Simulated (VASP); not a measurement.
OSZICAR of a VASP run on Li (space group Im-3m):

File OSZICAR:
```
       N       E                     dE             d eps       ncg     rms          rms(c)
DAV:   1     0.193323483904E+00    0.19332E+00   -0.58546E+02  1680   0.339E+02
DAV:   2    -0.183672532402E+01   -0.20300E+01   -0.19992E+01  2325   0.555E+01
DAV:   3    -0.192888564020E+01   -0.92160E-01   -0.91948E-01  2025   0.754E+00
DAV:   4    -0.193133484887E+01   -0.24492E-02   -0.24486E-02  2165   0.124E+00
DAV:   5    -0.193136233567E+01   -0.27487E-04   -0.27487E-04  2115   0.116E-01    0.522E-01
DAV:   6    -0.192782037646E+01    0.35420E-02   -0.42727E-04  2340   0.193E-01    0.289E-01
DAV:   7    -0.192773491016E+01    0.85466E-04   -0.16868E-03  3010   0.317E-01    0.339E-02
DAV:   8    -0.192770684350E+01    0.28067E-04   -0.14107E-04  2035   0.980E-02    0.245E-02
DAV:   9    -0.192773160049E+01   -0.24757E-04   -0.90934E-06  2640   0.347E-02    0.907E-04
DAV:  10    -0.192773244452E+01   -0.84403E-06   -0.37849E-07  1780   0.737E-03    0.255E-04
DAV:  11    -0.192773250410E+01   -0.59577E-07   -0.38544E-08  2290   0.167E-03    0.116E-04
DAV:  12    -0.192773258199E+01   -0.77896E-07   -0.25371E-09   900   0.659E-04    0.284E-05
DAV:  13    -0.192773260849E+01   -0.26503E-07   -0.36352E-10   850   0.263E-04    0.133E-05
DAV:  14    -0.192773262724E+01   -0.18745E-07   -0.91495E-11   845   0.124E-04    0.982E-06
DAV:  15    -0.192773262359E+01    0.36528E-08   -0.31330E-11   840   0.705E-05
   1 F= -.19277326E+01 E0= -.19121879E+01  d E =-.310895E-01
 Linear response reoptimize wavefunctions
DAV:   1    -0.192773262242E+01    0.11692E-08   -0.13153E-11   915   0.435E-05
DAV:   2    -0.192773262242E+01   -0.56843E-12   -0.55566E-12   845   0.279E-05
 Linear response DOF=           1
 Linear response progress:
  Degree of freedom:   1/  1
       N       E                     dE             d eps       ncg     rms          rms(c)
RMM:   1    -0.175109630872E+00   -0.17511E+00    0.19809E+00  4594   0.224E+01
RMM:   2    -0.181086909931E+00   -0.59773E-02   -0.18946E-02  7018   0.154E+00    0.575E-02
RMM:   3    -0.181094087733E+00   -0.71778E-05   -0.23293E-03  8427   0.536E-01    0.255E-02
RMM:   4    -0.181000526285E+00    0.93561E-04   -0.29141E-04  8200   0.230E-01    0.222E-03
RMM:   5    -0.181028948759E+00   -0.28422E-04   -0.81956E-05  8787   0.103E-01    0.950E-04
RMM:   6    -0.181078563072E+00   -0.49614E-04   -0.17060E-05  8074   0.545E-02    0.163E-03
RMM:   7    -0.181094829631E+00   -0.16267E-04   -0.40373E-07  9284   0.574E-03    0.210E-04
RMM:   8    -0.181097755975E+00   -0.29263E-05   -0.46647E-08  9892   0.167E-03    0.672E-05
RMM:   9    -0.181099829345E+00   -0.20734E-05   -0.20367E-07  9504   0.535E-04    0.171E-05
RMM:  10    -0.181099933026E+00   -0.10368E-06    0.94671E-08 10384   0.173E-04    0.101E-05
RMM:  11    -0.181100119039E+00   -0.18601E-06    0.33629E-08 10420   0.575E-05    0.212E-06
RMM:  12    -0.181100141121E+00   -0.22082E-07    0.67822E-09 10286   0.170E-05    0.940E-07
RMM:  13    -0.181100153987E+00   -0.12867E-07    0.58243E-09  9372   0.540E-06    0.426E-07
RMM:  14    -0.181100157371E+00   -0.33835E-08    0.13694E-09  8326   0.248E-06    0.775E-08
 Linear response finished
```

Task: Which electronic solver shows in the log?

Result: The ground state is solved by blocked Davidson (the DAV lines). The RMM lines belong to the linear-response part that follows (IBRION = 8), and are no sign of ALGO = Fast or VeryFast here. The INCAR had ALGO = Normal.

Task: Did the electronic loop converge, and does that make the final energy converged in every setting?

Result: The calculation finished and met its electronic thresholds. That says nothing of convergence with the plane-wave cutoff (400 eV here) or the k-mesh, which needs runs at other values. The settings were EDIFF = 1E-8, NELM = 100 (PBE GGA, plane waves, VASP's PBE PAW potentials (set 64)).

The structure is a typed Li crystal (Im-3m). The cell was not relaxed at this level. The run is one of a series of settings (EDIFF = 1E-8, IBRION = 8, LEPSILON = .FALSE., NSW = 1 against the base run), some of them coarse on purpose.
